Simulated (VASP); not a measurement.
Output of a VASP run:

### OUTCAR
```
 ion  position               nearest neighbor table
   1  0.250  0.250  0.250-   3 1.85   3 1.85   3 1.85   3 1.85   2 2.13   2 2.13   2 2.13   2 2.13
                             2 2.13   2 2.13
   2  0.750  0.750  0.750-   3 1.85   3 1.85   3 1.85   3 1.85   1 2.13   1 2.13   1 2.13   1 2.13
                             1 2.13   1 2.13
   3  0.000  0.000  0.000-   2 1.85   2 1.85   2 1.85   1 1.85   2 1.85   1 1.85   1 1.85   1 1.85
  LATTYP: Found a face centered cubic cell.
 ALAT       =     4.2661116400
 Subroutine PRICEL returns:
 Original cell was already a primitive cell.
 Subroutine GETGRP returns: Found 48 space group operations
The static configuration has the point symmetry O_h .
The dynamic configuration has the point symmetry O_h .
 Subroutine INISYM returns: Found 48 space group operations
 Subroutine IBZKPT returns following result:
 Found     35 irreducible k-points:

 Following reciprocal coordinates:
            Coordinates               Weight
  0.000000  0.000000  0.000000      1.000000
  0.111111  0.000000  0.000000      8.000000
  0.222222  0.000000  0.000000      8.000000
  0.333333  0.000000  0.000000      8.000000
  0.444444  0.000000  0.000000      8.000000
  0.111111  0.111111  0.000000      6.000000
  0.222222  0.111111  0.000000     24.000000
  0.333333  0.111111  0.000000     24.000000
  0.444444  0.111111  0.000000     24.000000
 -0.444444  0.111111  0.000000     24.000000
 -0.333333  0.111111  0.000000     24.000000
 -0.222222  0.111111  0.000000     24.000000
 -0.111111  0.111111  0.000000     12.000000
  0.222222  0.222222  0.000000      6.000000
  0.333333  0.222222  0.000000     24.000000
  0.444444  0.222222  0.000000     24.000000
 -0.444444  0.222222  0.000000     24.000000
 -0.333333  0.222222  0.000000     24.000000
 -0.222222  0.222222  0.000000     12.000000
  0.333333  0.333333  0.000000      6.000000
  0.444444  0.333333  0.000000     24.000000
 -0.444444  0.333333  0.000000     24.000000
 -0.333333  0.333333  0.000000     12.000000
  0.444444  0.444444  0.000000      6.000000
 -0.444444  0.444444  0.000000     12.000000
  0.333333  0.222222  0.111111     24.000000
  0.444444  0.222222  0.111111     48.000000
 -0.444444  0.222222  0.111111     48.000000
  0.444444  0.333333  0.111111     24.000000
 -0.444444  0.333333  0.111111     48.000000
 -0.333333  0.333333  0.111111     48.000000
 -0.222222  0.333333  0.111111     24.000000
 -0.444444  0.444444  0.111111     24.000000
 -0.333333  0.444444  0.111111     24.000000
 -0.333333  0.444444  0.222222     24.000000
   k-points           NKPTS =     35   k-points in BZ     NKDIM =     35   number of bands    NBANDS=      8
   number of dos      NEDOS =    301   number of ions     NIONS =      3
   total plane-waves  NPLWV =  13824
   dimension x,y,z NGX =    24 NGY =   24 NGZ =   24
   dimension x,y,z NGXF=    48 NGYF=   48 NGZF=   48
   ions per type =               2   1
   PREC   = accura    normal or accurate (medium, high low for compatibility)
   ISTART =      0    job   : 0-new  1-cont  2-samecut
   ICHARG =      2    charge: 1-file 2-atom 10-const
   ISPIN  =      1    spin polarized calculation?
   LNONCOLLINEAR =      F non collinear calculations
   LSORBIT =      F    spin-orbit coupling
   INIWAV =      1    electr: 0-lowe 1-rand  2-diag
   ENCUT  =  520.0 eV  38.22 Ry    6.18 a.u.   5.61  5.61  5.61*2*pi/ulx,y,z
   NELM   =    100;   NELMIN=  2; NELMDL= -5     # of ELM steps
   EDIFF  = 0.1E-06   stopping-criterion for ELM
   LREAL  =      F    real-space projection
   NLSPLINE    = F    spline interpolate recip. space projectors
   LMAXMIX     =    2 max onsite mixed and CHGCAR
   VOSKOWN=      0    Vosko Wilk Nusair interpolation
   EDIFFG = 0.1E-05   stopping-criterion for IOM
   NSW    =      0    number of steps for IOM
   NBLOCK =      1;   KBLOCK =      1    inner block; outer block
   IBRION =     -1    ionic relax: 0-MD 1-quasi-New 2-CG
   NFREE  =      0    steps in history (QN), initial steepest desc. (CG)
   ISIF   =      2    stress and relaxation
...
```

File OSZICAR:
```
       N       E                     dE             d eps       ncg     rms          rms(c)
DAV:   1    -0.221054144861E+01   -0.22105E+01   -0.43176E+03   560   0.941E+02
DAV:   2    -0.291970056858E+02   -0.26986E+02   -0.25395E+02   888   0.133E+02
DAV:   3    -0.296406668263E+02   -0.44366E+00   -0.44366E+00   632   0.181E+01
DAV:   4    -0.296440980394E+02   -0.34312E-02   -0.34312E-02   912   0.155E+00
DAV:   5    -0.296440986326E+02   -0.59315E-06   -0.59334E-06   608   0.169E-02    0.560E+00
DAV:   6    -0.208217973014E+02    0.88223E+01   -0.72840E+00   672   0.174E+01    0.186E+00
DAV:   7    -0.216514865458E+02   -0.82969E+00   -0.94710E-01   560   0.873E+00    0.194E+00
DAV:   8    -0.215722410302E+02    0.79246E-01   -0.92966E-01   648   0.743E+00    0.895E-01
DAV:   9    -0.216010832985E+02   -0.28842E-01   -0.20937E-01   560   0.499E+00    0.252E-01
DAV:  10    -0.217082511676E+02   -0.10717E+00   -0.19861E-01   560   0.485E+00    0.282E-01
DAV:  11    -0.217120837296E+02   -0.38326E-02   -0.68404E-03   624   0.948E-01    0.224E-01
DAV:  12    -0.217160581758E+02   -0.39744E-02   -0.19774E-03   592   0.434E-01    0.160E-01
DAV:  13    -0.217183844063E+02   -0.23262E-02   -0.36569E-03   584   0.545E-01    0.371E-02
DAV:  14    -0.217185225547E+02   -0.13815E-03   -0.90483E-05   592   0.115E-01    0.156E-02
DAV:  15    -0.217184928833E+02    0.29671E-04   -0.24392E-05   624   0.347E-02    0.860E-03
DAV:  16    -0.217185042049E+02   -0.11322E-04   -0.15813E-06   672   0.179E-02    0.378E-03
DAV:  17    -0.217184988723E+02    0.53326E-05   -0.15675E-05   576   0.513E-02    0.350E-03
DAV:  18    -0.217185124182E+02   -0.13546E-04   -0.42556E-07   808   0.832E-03    0.213E-03
DAV:  19    -0.217185108763E+02    0.15418E-05   -0.80998E-08   544   0.319E-03    0.568E-04
DAV:  20    -0.217185163271E+02   -0.54508E-05   -0.45114E-08   320   0.244E-03    0.186E-04
DAV:  21    -0.217185139973E+02    0.23298E-05   -0.78511E-09   312   0.104E-03    0.990E-05
DAV:  22    -0.217185147465E+02   -0.74920E-06   -0.16556E-09   312   0.450E-04    0.394E-05
DAV:  23    -0.217185145233E+02    0.22318E-06   -0.55437E-10   312   0.267E-04    0.218E-05
DAV:  24    -0.217185146348E+02   -0.11147E-06   -0.12811E-10   296   0.147E-04    0.136E-05
DAV:  25    -0.217185146024E+02    0.32369E-07   -0.22011E-11   304   0.575E-05
   1 F= -.21718515E+02 E0= -.21718515E+02  d E =-.596272E-16
```

OUTCAR:
```
------------------------ aborting loop because EDIFF is reached ----------------------------------------
  FORCE on cell =-STRESS in cart. coord.  units (eV):
  Direction    XX          YY          ZZ          XY          YZ          ZX
  --------------------------------------------------------------------------------------
  Total        0.7681134      0.7681134      0.7681134     -0.0000000     -0.0000000      0.0000000
  in kB       63.4014590     63.4014590     63.4014590     -0.0000000     -0.0000000      0.0000000
  external PRESSURE =      63.4014590 kB  Pullay stress =       0.0000000 kB
  volume of cell :       19.41
      direct lattice vectors                 reciprocal lattice vectors
     0.000000000  2.133055820  2.133055820    -0.234405492  0.234405492  0.234405492
     2.133055820  0.000000000  2.133055820     0.234405492 -0.234405492  0.234405492
     2.133055820  2.133055820  0.000000000     0.234405492  0.234405492 -0.234405492
 POSITION                                       TOTAL-FORCE (eV/Angst)
 -----------------------------------------------------------------------------------
      1.06653      1.06653      1.06653         0.000000      0.000000      0.000000
      3.19958      3.19958      3.19958         0.000000     -0.000000     -0.000000
      0.00000      0.00000      0.00000        -0.000000     -0.000000      0.000000
 -----------------------------------------------------------------------------------
    total drift:                               -0.000000     -0.000000      0.000000
  FREE ENERGIE OF THE ION-ELECTRON SYSTEM (eV)
  ---------------------------------------------------
  free  energy   TOTEN  =       -21.7185146024 eV

  energy  without entropy=      -21.7185146024  energy(sigma->0) =      -21.71851460
```
(Selected blocks of OUTCAR.)

### POSCAR
```
Be2C
1
    0.0000000000     2.1330558200     2.1330558200
    2.1330558200     0.0000000000     2.1330558200
    2.1330558200     2.1330558200     0.0000000000
Be C
2 1
Direct
  0.2500000000   0.2500000000   0.2500000000
  0.7500000000   0.7500000000   0.7500000000
  0.0000000000   0.0000000000   0.0000000000
```

Question: Write an INCAR and KPOINTS that could have produced this output.

Answer: Several could match; the one computed here: the input of the run itself, MS2 meta-GGA, plane waves, VASP's PBE PAW potentials (set 64).

### INCAR
```
! general
SYSTEM  = Be2C
PREC    = Accurate
ENCUT   = 520   ! plane-wave cut-off (eV)
LREAL   = .FALSE.   ! projection in real space or not
LASPH   = .TRUE.   ! aspherical one-centre terms

! electronic loop
EDIFF   = 1E-7   ! SCF stop (eV)
NELM    = 100   ! most electronic steps
ALGO    = Normal   ! blocked Davidson
LMIXTAU = .TRUE.

! smearing
ISMEAR  = 0
SIGMA   = 0.05

! functional
METAGGA = MS2

! ions
ISIF    = 2   ! forces and stress, cell fixed

! output
LWAVE   = .FALSE.
LCHARG  = .FALSE.
```

File KPOINTS:
```
Automatic mesh
0
Gamma
9 9 9
0 0 0
```

POTCAR, in this order: Be C (PBE.64 set). Program: vasp_std.

The compound is Be2C in the antifluorite structure. This cell is one point of a volume scan, at 0.97 of the reference volume.
